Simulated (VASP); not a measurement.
# K2NaP2Pb (P1) in VASP: single point with revPBE

Aim: the single point of K2NaP2Pb with revPBE.

Program: VASP 6.6.1. These are calculated values, not measurements. Logs are shortened: lines on timing, memory, paths and dates and some standing lists are left out, and cuts for length are marked.

**1. The structure**

The typed cell holds 12 atoms: a = 6.671 Å, b = 6.771 Å, c = 8.931 Å, α = 67.84°, β = 111.45°, γ = 89.31°.

The cell was built by a generator and needn't be a form met in nature.

**2. Single point, revPBE**

Input file INCAR:

```
SYSTEM = K2NaP2Pb
PREC = Accurate
ENCUT = 520
EDIFF = 1E-6
ISMEAR = -1
SIGMA = 0.1
LREAL = .FALSE.
LASPH = .TRUE.
NELM = 100
ALGO = Fast
ISIF = 2
LWAVE = .FALSE.
LCHARG = .FALSE.
GGA = RE
NBANDS = 61
```

Input file KPOINTS:

```
Automatic mesh
0
Gamma
  3 3 3
  0 0.5 0.5
```

Input file POSCAR:

```
K2NaP2Pb
1.0
    0.0405449200      0.0128614600      6.6707289900
    6.7705648800      0.0103927700      0.0406761500
    3.3766528800      7.5809688700     -3.3005724500
K P Na Pb
4 4 2 2
Direct
    0.8451460000      0.3753090000      0.6488500000
    0.2004940000      0.5736780000      0.3755110000
    0.6702360000      0.0713520000      0.3369850000
    0.3078480000      0.9606230000      0.6314500000
    0.5885070000      0.6023710000      0.1878460000
    0.4086770000      0.4005100000      0.7952330000
    0.8964950000      0.8058030000      0.8027340000
    0.1080770000      0.2050810000      0.1920510000
    0.2434110000      0.0123750000      0.0074070000
    0.7368520000      0.0098690000      0.0129600000
    0.7612160000      0.5237500000      0.0022010000
    0.3137300000      0.5046730000      0.0264900000
```

Potentials or basis: VASP PAW PBE potentials, release 64 (K_sv, P, Na_pv, Pb_d).

Run with:

```console
> cat potpaw_PBE.64/K_sv/POTCAR potpaw_PBE.64/P/POTCAR potpaw_PBE.64/Na_pv/POTCAR potpaw_PBE.64/Pb_d/POTCAR > POTCAR
> mpirun -np 1 vasp_std > vasp.out
```

OUTCAR:

```text
SYSTEM = K2NaP2Pb
   PREC = Accurate
   ENCUT = 520
   EDIFF = 1E-6
   ISMEAR = -1
   LREAL = .FALSE.
   LASPH = .TRUE.
   NELM = 100
   ISIF = 2
   GGA = RE

 ion  position               nearest neighbor table
   1  0.845  0.375  0.649-  11 3.87
   2  0.200  0.574  0.376-   6 3.19  12 3.65  11 3.68
   3  0.670  0.071  0.337-  10 3.25   5 3.29  12 3.29  11 3.63
   4  0.308  0.961  0.631-   8 3.34  12 3.70  11 3.73
   5  0.589  0.602  0.188-  12 2.17  11 2.53   3 3.29
   6  0.409  0.401  0.795-  12 2.68  11 2.77   2 3.19
   7  0.896  0.806  0.803-  11 2.51  12 2.94
   8  0.108  0.205  0.192-  11 2.67  12 2.73   9 2.81   4 3.34
   9  0.243  0.012  0.007-   8 2.81  12 3.40  12 3.43
  10  0.737  0.010  0.013-   3 3.25  11 3.33  11 3.45
  11  0.761  0.524  0.002-   7 2.51   5 2.53   8 2.67   6 2.77  12 3.07  10 3.33  10 3.45  12 3.61
                             3 3.63   2 3.68   4 3.73   1 3.87
  12  0.314  0.505  0.026-   5 2.17   6 2.68   8 2.73   7 2.94  11 3.07   3 3.29   9 3.40   9 3.43
                            11 3.61   2 3.65   4 3.70

  LATTYP: Found a triclinic cell.
 ALAT       =    13.0851719020
 B/A-ratio  =     0.5174326400
 C/A-ratio  =     1.1589035265
 COS(alpha) =     0.0030819335
 COS(beta)  =     0.5808640653
 COS(gamma) =     0.7748534617

  Lattice vectors:

 A1 = ( -10.1472177600,  -7.5913616400,   3.2598963000)
 A2 = (  -6.7705648800,  -0.0103927700,  -0.0406761500)
 A3 = (  -0.0232858000, -15.1644064300,  -0.0289079400)

Analysis of symmetry for initial positions (statically):
=====================================================================
 Subroutine PRICEL returns:
 Original cell was already a primitive cell.

 Routine SETGRP: Setting up the symmetry group for a
 triclinic supercell.

 Subroutine GETGRP returns: Found  1 space group operations
 (whereof  1 operations were pure point group operations)
 out of a pool of  2 trial point group operations.

The static configuration has the point symmetry C_1 .

Analysis of symmetry for dynamics (positions and initial velocities):
=====================================================================
 Subroutine PRICEL returns:
 Original cell was already a primitive cell.

 Routine SETGRP: Setting up the symmetry group for a
 triclinic supercell.

 Subroutine GETGRP returns: Found  1 space group operations
 (whereof  1 operations were pure point group operations)
 out of a pool of  2 trial point group operations.

The dynamic configuration has the point symmetry C_1 .

 Subroutine INISYM returns: Found  1 space group operations
 (whereof  1 operations are pure point group operations),
 and found     1 'primitive' translations

----------------------------------------------------------------------------------------

                                     Primitive cell

  volume of cell :     342.4326

  direct lattice vectors                    reciprocal lattice vectors
     0.040544920  0.012861460  6.670728990    -0.001000684  0.065659888  0.149788140
     6.770564880  0.010392770  0.040676150     0.147804364 -0.066169386 -0.000770783
     3.376652880  7.580968870 -3.300572450    -0.000200928  0.131888578 -0.000253066

  length of vectors
     6.670864604  6.770695042  8.931217844     0.163550327  0.161941692  0.131888973

  position of ions in fractional coordinates (direct lattice)
     0.845146000  0.375309000  0.648850000
     0.200494000  0.573678000  0.375511000
     0.670236000  0.071352000  0.336985000
     0.307848000  0.960623000  0.631450000
     0.588507000  0.602371000  0.187846000
     0.408677000  0.400510000  0.795233000
     0.896495000  0.805803000  0.802734000
     0.108077000  0.205081000  0.192051000
     0.243411000  0.012375000  0.007407000
     0.736852000  0.009869000  0.012960000
     0.761216000  0.523750000  0.002201000
     0.313730000  0.504673000  0.026490000

  ion indices of the primitive-cell ions
   primitive index   ion index
                 1           1
                 2           2
                 3           3
                 4           4
                 5           5
                 6           6
                 7           7
                 8           8
                 9           9
                10          10
                11          11
                12          12

----------------------------------------------------------------------------------------

 KPOINTS: Automatic mesh

Automatic generation of k-mesh.
 Grid dimensions read from file:
 generate k-points for:    3    3    3

 Generating k-lattice:

  Cartesian coordinates                     Fractional coordinates (reciprocal lattice)
    -0.000333561  0.021886629  0.049929380     0.333333333  0.000000000  0.000000000
     0.049268121 -0.022056462 -0.000256928     0.000000000  0.333333333  0.000000000
    -0.000066976  0.043962859 -0.000084355     0.000000000 -0.000000000  0.333333333

  Length of vectors
     0.054516776  0.053980564  0.043962991

  Shift w.r.t. Gamma in fractional coordinates (k-lattice)
     0.000000000  0.500000000  0.500000000

 Subroutine IBZKPT returns following result:
 ===========================================

 Found     14 irreducible k-points:

 Following reciprocal coordinates:
            Coordinates               Weight
 -0.000000  0.166667  0.166667      2.000000
  0.333333  0.166667  0.166667      2.000000
 -0.333333  0.166667  0.166667      2.000000
 -0.000000  0.500000  0.166667      2.000000
  0.333333  0.500000  0.166667      2.000000
 -0.333333  0.500000  0.166667      2.000000
  0.000000 -0.166667  0.166667      2.000000
  0.333333 -0.166667  0.166667      2.000000
 -0.333333 -0.166667  0.166667      2.000000
 -0.000000  0.166667  0.500000      2.000000
  0.333333  0.166667  0.500000      2.000000
 -0.333333  0.166667  0.500000      2.000000
 -0.000000  0.500000  0.500000      1.000000
  0.333333  0.500000  0.500000      2.000000
   k-points           NKPTS =     14   k-points in BZ     NKDIM =     14   number of bands    NBANDS=     61
   number of dos      NEDOS =    301   number of ions     NIONS =     12
   total plane-waves  NPLWV = 175000
   dimension x,y,z NGX =    50 NGY =   50 NGZ =   70
   dimension x,y,z NGXF=   100 NGYF=  100 NGZF=  140
   ions per type =               4   4   2   2
   NGX,Y,Z   is equivalent  to a cutoff of  12.46, 12.28, 13.03 a.u.
   NGXF,Y,Z  is equivalent  to a cutoff of  24.92, 24.55, 26.06 a.u.
 SYSTEM =  K2NaP2Pb
   PREC   = accura    normal or accurate (medium, high low for compatibility)
   ISTART =      0    job   : 0-new  1-cont  2-samecut
   ICHARG =      2    charge: 1-file 2-atom 10-const
   ISPIN  =      1    spin polarized calculation?
   LNONCOLLINEAR =      F non collinear calculations
   LSORBIT =      F    spin-orbit coupling
   LASPH  =      T    aspherical Exc in radial PAW
   ENCUT  =  520.0 eV  38.22 Ry    6.18 a.u.  12.40 12.59 16.61*2*pi/ulx,y,z
   NELM   =    100;   NELMIN=  2; NELMDL= -5     # of ELM steps
   EDIFF  = 0.1E-05   stopping-criterion for ELM
   LREAL  =      F    real-space projection
   EDIFFG = 0.1E-04   stopping-criterion for IOM
   NSW    =      0    number of steps for IOM
   IBRION =     -1    ionic relax: 0-MD 1-quasi-New 2-CG
   NFREE  =      0    steps in history (QN), initial steepest desc. (CG)
   ISIF   =      2    stress and relaxation
   ISYM   =      2    0-nonsym 1-usesym 2-fastsym
   POTIM  = 0.5000    time-step for ionic-motion
   TEBEG  =    0.0;   TEEND  =   0.0 temperature during run
   PSTRESS=    0.0 pullay stress
   NELECT =      98.0000    total number of electrons
   NUPDOWN=      -1.0000    fix difference up-down
   EMIN   =  10.00;   EMAX   =-10.00  energy-range for DOS
   EFERMI =   0.00;   METHOD = LEGACY
   ISMEAR =    -1;   SIGMA  =   0.10  broadening in eV -4-tet -1-fermi 0-gaus
   EFERMI_NEDOS =   21; number of points for ismear=-14 and -15
   IALGO  =     68    algorithm
   IMIX   =      4    mixing-type and parameters
     AMIX     =   0.40;   BMIX     =  1.00
     AMIX_MAG =   1.60;   BMIX_MAG =  1.00
  volume/ion in A,a.u.               =      28.54       192.57
  Fermi-wavevector in a.u.,A,eV,Ry     =   1.078844  2.038719 15.835867  1.163903
  Thomas-Fermi vector in A             =   2.214793
   LORBIT       =      0    0 simple, 1 ext, 2 COOP (PROOUT), +10 PAW based schemes
   GGA     = RE    functional components
   LHFCALC =     F    Hartree Fock is set to
   AEXX    =    0.0000 exact exchange contribution
   IVDW    =     0    specifies the selected vdW correction
   LEPSILON=     F    determine dielectric tensor
   LRPA    =     F    only Hartree local field effects (RPA)
 non-spin polarized calculation
 RMM-DIIS sequential band-by-band and
  energy-cutoff  :      520.00
  volume of cell :      342.43
 maximum number of plane-waves:      9250
 NGX is ok and might be reduce to    50
   NGX = 25   NGY = 25   NGZ = 33

 number of electron      98.0000002 magnetization

 Free energy of the ion-electron system (eV)
  ---------------------------------------------------
  ext. energy  EPLUGINS =         0.00000000
  ---------------------------------------------------
  free energy    TOTEN  =       -33.08346339 eV

  energy without entropy =      -32.97364949  energy(sigma->0) =      -33.02855644

 E-fermi :   3.7775     XC(G=0):  -8.1212

 val. band max:        3.7221472137   @ k =  -0.0000   0.1667   0.1667
 cond. band min:       3.7786726690   @ k =  -0.3333   0.5000   0.1667
 fundamental gap:      0.0565254553
 Fermi energy:         3.7774514931

 k-point     1 :      -0.0000    0.1667    0.1667
  band No.  band energies     occupation
      1     -28.2888      2.00000
      2     -28.1308      2.00000
      3     -28.0424      2.00000
      4     -27.9944      2.00000
      5     -21.1273      2.00000
      6     -21.0964      2.00000
[... 53 lines left out ...]
     60       7.0104      0.00000
     61       7.3339      0.00000

 k-point     2 :       0.3333    0.1667    0.1667
  band No.  band energies     occupation
      1     -28.2887      2.00000
      2     -28.1305      2.00000
      3     -28.0427      2.00000
      4     -27.9945      2.00000
      5     -21.1249      2.00000
      6     -21.0894      2.00000
[... 53 lines left out ...]
     60       7.0669      0.00000
     61       7.5158      0.00000

 k-point     3 :      -0.3333    0.1667    0.1667
  band No.  band energies     occupation
      1     -28.2887      2.00000
      2     -28.1305      2.00000
      3     -28.0427      2.00000
      4     -27.9945      2.00000
      5     -21.1249      2.00000
      6     -21.0894      2.00000
[... 693 lines left out ...]
     60       7.0394      0.00000
     61       7.3095      0.00000

 k-point    14 :       0.3333    0.5000    0.5000
  band No.  band energies     occupation
      1     -28.2887      2.00000
      2     -28.1302      2.00000
      3     -28.0428      2.00000
      4     -27.9948      2.00000
      5     -21.1249      2.00000
      6     -21.0895      2.00000
[... 53 lines left out ...]
     60       6.9939      0.00000
     61       7.3666      0.00000

------------------------ aborting loop because EDIFF is reached ----------------------------------------

  FORCE on cell =-STRESS in cart. coord.  units (eV):
  Direction    XX          YY          ZZ          XY          YZ          ZX
  --------------------------------------------------------------------------------------
  -------------------------------------------------------------------------------------
  Total       12.4943941     13.7365893     18.8158446      4.1282224      2.2978280      3.6643993
  in kB       58.4588980     64.2708934     88.0357647     19.3151687     10.7511008     17.1450285
  external PRESSURE =      70.2551854 kB  Pullay stress =       0.0000000 kB

 VOLUME and BASIS-vectors are now :
 -----------------------------------------------------------------------------
  energy-cutoff  :      520.00
  volume of cell :      342.43
      direct lattice vectors                 reciprocal lattice vectors
     0.040544920  0.012861460  6.670728990    -0.001000684  0.065659888  0.149788140
     6.770564880  0.010392770  0.040676150     0.147804364 -0.066169386 -0.000770783
     3.376652880  7.580968870 -3.300572450    -0.000200928  0.131888578 -0.000253066

 POSITION                                       TOTAL-FORCE (eV/Angst)
 -----------------------------------------------------------------------------------
      4.76626      4.93368      3.51143         0.329739      0.074892     -0.123419
      5.16022      2.85528      0.12137         0.139290     -0.074822     -0.010435
      1.64815      2.56403      3.36162        -0.316676      0.653079      0.090231
      8.64863      4.80095      0.00850        -0.105384      0.043069      0.060495
      4.73654      1.43788      3.33027         5.599421      5.506227      3.266488
      5.41347      6.03806      0.11774        -0.850791     -0.376419     -0.030250
      8.20264      6.10541      3.36357         1.436097     -1.047711      1.133332
      2.04139      1.45945      0.09542        -0.930032      1.121997      0.053599
      0.11867      0.05941      1.59978        -0.161291     -0.205035     -0.054821
      0.14046      0.10783      4.87297        -0.047141     -0.248711      0.344498
      3.58438      0.03192      5.09191        -1.377178     -0.680664      1.440150
      3.51909      0.21010      2.02590        -3.716053     -4.765901     -6.169868
 -----------------------------------------------------------------------------------
    total drift:                               -0.000063      0.003382      0.001166

  FREE ENERGIE OF THE ION-ELECTRON SYSTEM (eV)
  ---------------------------------------------------
  free  energy   TOTEN  =       -33.0834633947 eV

  energy  without entropy=      -32.9736494931  energy(sigma->0) =      -33.02855644
```

Run time: 21 min. Hardware: 1 thread of Intel Xeon Platinum 8259CL at 2.50GHz (Skylake/Cascade Lake), shared host; peak memory 0.58 GiB.

Results:

| Item | Value |
| --- | --- |
| Free energy | -33.0835 eV |
| Pressure | 7.0 GPa |
| Largest force | 8.637 eV/Å |
| Band gap on the k mesh | none (metal or under the smearing width) |

Forces in eV/Å, atoms in the order of the input:
```
K    0.330  0.075 -0.123
K    0.139 -0.075 -0.010
K   -0.317  0.653  0.090
K   -0.105  0.043  0.060
P    5.599  5.506  3.266
P   -0.851 -0.376 -0.030
P    1.436 -1.048  1.133
P   -0.930  1.122  0.054
Na  -0.161 -0.205 -0.055
Na  -0.047 -0.249  0.344
Pb  -1.377 -0.681  1.440
Pb  -3.716 -4.766 -6.170
```

Stress tensor (GPa, compression positive):
```
5.85 1.93 1.71
1.93 6.43 1.08
1.71 1.08 8.80
```

Caveat: the PAW data sets were made with another functional, which shifts forces and pressure a little. The run has no spin-orbit coupling, so splittings on Pb are missing.
